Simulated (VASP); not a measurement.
Given:

```cif
data_FLi
_chemical_formula_sum 'Li1 F1'
_space_group_name_H-M_alt 'P 1'
_space_group_IT_number 1
_cell_length_a 2.83132
_cell_length_b 2.83132
_cell_length_c 2.83132
_cell_angle_alpha 60.000
_cell_angle_beta 60.000
_cell_angle_gamma 60.000
loop_
_space_group_symop_operation_xyz
  'x, y, z'
loop_
_atom_site_label
_atom_site_type_symbol
_atom_site_fract_x
_atom_site_fract_y
_atom_site_fract_z
_atom_site_occupancy
Li1 Li 0.00000 0.00000 0.00000 1
F1 F 0.50000 0.50000 0.50000 1
```

All values below come from PBEsol GGA, VASP's PBE PAW potentials (set 64) (plane waves; VASP 6.6.1). Settings: 600 eV cut-off, 10×10×10 Γ-centred mesh, Gaussian smearing of 0.050 eV, potentials Li_sv F.

Each relaxation starts from this cell; other phases were not tried.

Problem. The cell is relaxed at 10 GPa. What happens?

Solution. The volume per atom goes from 8.02 to 7.18 Å³ (-10.5 %), and the conventional cubic cell (the given cell is the primitive one) becomes a = 3.8590 Å, b = 3.8590 Å, c = 3.8590 Å, α = 90.00°, β = 90.00°, γ = 90.00°, space group Fm-3m. The gap on the mesh goes from 9.08 to 10.14 eV.

Problem. The cell is relaxed at 30 GPa. What happens?

Solution. The volume per atom goes from 8.02 to 6.29 Å³ (-21.6 %), and the conventional cubic cell becomes a = b = c = 3.6919 Å, α = β = γ = 90.00°, space group Fm-3m. The gap on the mesh goes from 9.08 to 11.65 eV.

Failed runs are left out, and for metals the shear rows, which the mesh's noise covers.

The compound is LiF in the rock salt structure.
